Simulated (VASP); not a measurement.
VASP runs on CaF2 (fluorite) share one base input (PBEsol GGA, plane waves, VASP's PBE PAW potentials (set 64)) and change the settings named in each case.

File KPOINTS:
```
Automatic mesh
0
Gamma
6 6 6
0 0 0
```

INCAR:
```
# general
SYSTEM  =  CaF2
PREC    =  Accurate
ENCUT   =  700   # plane-wave cut-off (eV)
LREAL   =  .False.   # projection in real space or not
LASPH   =  .True.   # aspherical one-centre terms

# electronic loop
EDIFF   =  1E-7   # SCF stop (eV)
NELM    =  100   # most electronic steps
ALGO    =  Normal

# smearing
ISMEAR  =  0   # Gaussian
SIGMA   =  0.05   # width (eV)

# functional
GGA     =  PS   # PBEsol

# ions
ISIF    =  2   # forces and stress, cell fixed

# output
LWAVE   =  .False.
LCHARG  =  .False.
```

POSCAR:
```
CaF2
1.0
  0.0000000000   2.7300000000   2.7300000000
  2.7300000000   0.0000000000   2.7300000000
  2.7300000000   2.7300000000   0.0000000000
Ca F
1 2
Cart
  0.0000000000   0.0000000000   0.0000000000
  1.3650000000   1.3650000000   1.3650000000
  4.0950000000   4.0950000000   4.0950000000
```

POTCAR, in this order: Ca_sv F (PBE.64 set). Program: vasp_std.

```json
[
 {"change": "base run", "electronic steps": "15"},
 {"change": "LOPTICS = .TRUE., NBANDS = 13, NEDOS = 601", "electronic steps": "15"},
 {"change": "LOPTICS = .TRUE., NBANDS = 14, NEDOS = 601", "electronic steps": "15"},
 {"change": "LOPTICS = .TRUE., NBANDS = 16, NEDOS = 601", "electronic steps": "15"},
 {"change": "LOPTICS = .TRUE., NBANDS = 20, NEDOS = 601", "electronic steps": "15"},
 {"change": "LOPTICS = .TRUE., NBANDS = 28, NEDOS = 601", "electronic steps": "15"},
 {"change": "LOPTICS = .TRUE., NBANDS = 44, NEDOS = 601", "electronic steps": "14"},
 {"change": "LOPTICS = .TRUE., NBANDS = 76, NEDOS = 601", "electronic steps": "14"},
 {"change": "LOPTICS = .TRUE., NBANDS = 140, NEDOS = 601", "electronic steps": "14"}
]
```

The compound is CaF2 in the fluorite structure. The cell was not relaxed at this level.
